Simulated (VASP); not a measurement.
Method: PBEsol GGA, VASP's PBE PAW potentials (set 64) (plane waves; VASP). For the alloy's cell: Run with 400 eV cut-off, 8×8×2 Γ-centred mesh, tetrahedra with Blöchl corrections, potentials Ga_d P As.

| end member | E (eV/atom) | V (Å³/atom) | gap (eV) |
|---|---|---|---|
| GaAs (zinc blende) | -4.5444 | 22.63 | 0.44 |
| GaP (zinc blende) | -4.9607 | 20.04 | 1.45 (indirect; 1.83 direct at Γ) |

An ordered cell with a fraction 0.25 of the second end member relaxes to

```xyz
8
Lattice="0.0000 2.8013 2.8013 2.8013 0.0000 2.8013 11.1963 11.1963 0.0090" Properties=species:S:1:pos:R:3 pbc="T T T"
Ga     2.8439     2.8439     5.5601
Ga     2.7577     2.7577     0.0436
Ga     5.5842     5.5842     0.0184
Ga    11.2122    11.2122     5.5957
P      1.3982     1.3982     1.4031
As     4.1728     4.1728     1.4299
As     6.9984     6.9984     1.4056
As     9.8246     9.8246     1.3808
```

Problem. Estimate the mixing energy, the deviation from a linear volume and the gap.

Solution. Its energy is -4.6398 eV/atom, so the mixing energy is 9 meV/atom. The volume of 21.96 Å³/atom lies -0.1 % from the linear mean. The gap is 0.69 eV, direct at Γ, against a linear mean of 0.69 eV. This match doesn't mean that there is no bowing, since GaP's smallest gap is indirect while those of GaAs and the alloy are direct. Against the linear mean of the direct gaps at Γ, the alloy's gap is lower, so it bows downwards.
